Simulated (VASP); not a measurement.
Level of theory: PBEsol GGA, VASP's PBE PAW potentials (set 64) (plane waves; VASP).

VASP ran on this input.

**INCAR**
```
# general
SYSTEM   = Mg2Si
PREC     = Accurate
ENCUT    = 400   # plane-wave cut-off (eV)
LREAL    = F   # projection in real space or not
LASPH    = T   # aspherical one-centre terms

# electronic loop
EDIFF    = 1E-8
NELM     = 100   # most electronic steps
ALGO     = Normal   # blocked Davidson

# smearing
ISMEAR   = 0   # Gaussian
SIGMA    = 0.01   # width (eV)

# functional
GGA      = PS   # PBEsol

# ions
IBRION   = 8   # DFPT with symmetry
NSW      = 1

# output
LWAVE    = F
LCHARG   = F

# other
LEPSILON = T
```

**POSCAR**
```
Mg2Si
1
   -0.0000000000     3.1614708353     3.1614708353
    3.1614708353    -0.0000000000     3.1614708353
    3.1614708353     3.1614708353     0.0000000000
Mg Si
2 1
Direct
  0.2500000000   0.2500000000   0.2500000000
  0.7500000000   0.7500000000   0.7500000000
  1.0000000000   0.0000000000   0.0000000000
```

KPOINTS:
```
Automatic mesh
0
Gamma
  7 7 7
```

POTCAR, in this order: Mg Si (PBE.64 set). Program: vasp_std.

The run wrote:

OUTCAR:
```


 HEAD OF MICROSCOPIC STATIC DIELECTRIC TENSOR (INDEPENDENT PARTICLE, excluding Hartree and local field effects)
 ------------------------------------------------------
          20.078696     0.000000    -0.000000
           0.000000    20.078696     0.000000
           0.000000     0.000000    20.078696
 ------------------------------------------------------

 MACROSCOPIC STATIC DIELECTRIC TENSOR (including local field effects in DFT)
 ------------------------------------------------------
          18.445069     0.000000    -0.000000
          -0.000000    18.445069     0.000000
          -0.000000     0.000000    18.445069
 ------------------------------------------------------

 PIEZOELECTRIC TENSOR (including local field effects)  for field in x, y, z        (e  Angst)
          XX          YY          ZZ          XY          YZ          ZX
  --------------------------------------------------------------------------------
  x     0.00000     0.00000     0.00000     0.00000     0.00000     0.00000
  y     0.00000     0.00000     0.00000     0.00000     0.00000     0.00000
  z     0.00000     0.00000     0.00000     0.00000     0.00000     0.00000

 PIEZOELECTRIC TENSOR (including local field effects)  for field in x, y, z        (C/m^2)
          XX          YY          ZZ          XY          YZ          ZX
  --------------------------------------------------------------------------------
  x     0.00000     0.00000     0.00000     0.00000     0.00000     0.00000
  y     0.00000     0.00000     0.00000     0.00000     0.00000     0.00000
  z     0.00000     0.00000     0.00000     0.00000     0.00000     0.00000

 BORN EFFECTIVE CHARGES (including local field effects) (in |e|, cummulative output)
 ---------------------------------------------------------------------------------
 ion    1
    1     1.93267     0.00000     0.00000
    2     0.00000     1.93267     0.00000
    3     0.00000    -0.00000     1.93267
 ion    2
    1     1.93267     0.00000     0.00000
    2     0.00000     1.93267     0.00000
    3     0.00000     0.00000     1.93267
 ion    3
    1    -3.86533    -0.00000     0.00000
    2     0.00000    -3.86533     0.00000
    3    -0.00000    -0.00000    -3.86533

   1 f  =    8.460459 THz    53.158630 2PiTHz  282.210527 cm-1    34.989630 meV

   2 f  =    8.460459 THz    53.158630 2PiTHz  282.210527 cm-1    34.989630 meV

   3 f  =    8.460459 THz    53.158630 2PiTHz  282.210527 cm-1    34.989630 meV

   4 f  =    7.827893 THz    49.184101 2PiTHz  261.110397 cm-1    32.373549 meV

   5 f  =    7.827893 THz    49.184101 2PiTHz  261.110397 cm-1    32.373549 meV

   6 f  =    7.827893 THz    49.184101 2PiTHz  261.110397 cm-1    32.373549 meV

   7 f/i=    0.000423 THz     0.002658 2PiTHz    0.014113 cm-1     0.001750 meV

   8 f/i=    0.000423 THz     0.002658 2PiTHz    0.014113 cm-1     0.001750 meV

   9 f/i=    0.000423 THz     0.002658 2PiTHz    0.014113 cm-1     0.001750 meV

 MACROSCOPIC STATIC DIELECTRIC TENSOR IONIC CONTRIBUTION
 ------------------------------------------------------
           8.205898     0.000000    -0.000000
           0.000000     8.205898     0.000000
          -0.000000     0.000000     8.205898
 ------------------------------------------------------

 ELASTIC MODULI CONTR FROM IONIC RELAXATION (kBar)
 Direction    XX          YY          ZZ          XY          YZ          ZX
 --------------------------------------------------------------------------------
 XX          -0.0000     -0.0000     -0.0000     -0.0000      0.0000     -0.0000
 YY          -0.0000     -0.0000     -0.0000     -0.0000     -0.0000      0.0000
 ZZ          -0.0000     -0.0000     -0.0000     -0.0000     -0.0000     -0.0000
 XY          -0.0000     -0.0000     -0.0000    -24.5112     -0.0000     -0.0000
 YZ           0.0000     -0.0000     -0.0000     -0.0000    -24.5112      0.0000
 ZX          -0.0000      0.0000     -0.0000     -0.0000      0.0000    -24.5112
 --------------------------------------------------------------------------------

 PIEZOELECTRIC TENSOR IONIC CONTR  for field in x, y, z        (C/m^2)
          XX          YY          ZZ          XY          YZ          ZX
  --------------------------------------------------------------------------------
  x     0.00000     0.00000     0.00000    -0.00000     0.00000     0.00000
  y    -0.00000     0.00000     0.00000    -0.00000     0.00000     0.00000
  z    -0.00000    -0.00000     0.00000    -0.00000     0.00000    -0.00000
```
(Selected blocks of OUTCAR.)

**OUTCAR**
```
 val. band max:        3.6369169079   @ k =   0.0000   0.0000   0.0000

 cond. band min:       3.8758989940   @ k =   0.4286   0.4286   0.0000


 Fermi energy:         3.7258058267

 k-point     1 :       0.0000    0.0000    0.0000
  band No.  band energies     occupation
      1      -5.5411      2.00000
      2       3.6369      2.00000
      3       3.6369      2.00000
      4       3.6369      2.00000
      5       5.5283      0.00000
      6       6.1952      0.00000
      7       6.1952      0.00000
      8       6.1952      0.00000

 k-point     2 :       0.1429    0.0000    0.0000
  band No.  band energies     occupation
      1      -5.3555      2.00000
      2       2.2336      2.00000
      3       3.4407      2.00000
      4       3.4407      2.00000
      5       5.6440      0.00000
      6       6.5326      0.00000
      7       6.5326      0.00000
      8       7.1729      0.00000

 k-point     3 :       0.2857    0.0000    0.0000
  band No.  band energies     occupation
      1      -4.8378      2.00000
      2       0.3753      2.00000
      3       3.1312      2.00000
      4       3.1312      2.00000
      5       5.2154      0.00000
      6       6.5616      0.00000
      7       6.5616      0.00000
      8       8.7272      0.00000

 k-point     4 :       0.4286    0.0000    0.0000
  band No.  band energies     occupation
      1      -4.2105      2.00000
      2      -0.9701      2.00000
      3       2.9523      2.00000
      4       2.9523      2.00000
      5       4.9578      0.00000
      6       6.2115      0.00000
      7       6.2115      0.00000
      8       8.6291      0.00000

 k-point     5 :       0.1429    0.1429    0.0000
  band No.  band energies     occupation
      1      -5.2933      2.00000
      2       2.4389      2.00000
      3       3.0101      2.00000
      4       3.0101      2.00000
      5       5.5710      0.00000
      6       6.4827      0.00000
      7       7.1604      0.00000
...
```

The dielectric response may not be converged in the k-mesh; for small gaps it tends to come out too large.

The compound is Mg2Si in the antifluorite structure. It was relaxed first.
